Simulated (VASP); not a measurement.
Given:

```xyz
2
Lattice="0.0000 2.2903 2.2903 2.2903 0.0000 2.2903 2.2903 2.2903 0.0000" Properties=species:S:1:pos:R:3 pbc="T T T"
Zr     0.0000     0.0000     0.0000
N      2.2903     2.2903     2.2903
```

Calculation: rev-vdW-DF2, VASP's PBE PAW potentials (set 64) (plane waves; VASP). Settings: 520 eV cut-off, 14×14×14 Γ-centred mesh, first-order Methfessel-Paxton smearing of 0.10 eV, potentials Zr_sv N.

**Question.** Give the energy at these volumes per atom, relative to the lowest: 11.29, 11.65, 12.01, 12.37, 12.73 Å³.

**Answer.** 39.4, 9.5, 0.0, 8.0, 31.0 meV/atom. A third-order Birch-Murnaghan fit gives B0 = 258 GPa and B0′ = 4.3.

The compound is ZrN in the rock salt structure. It was relaxed first.
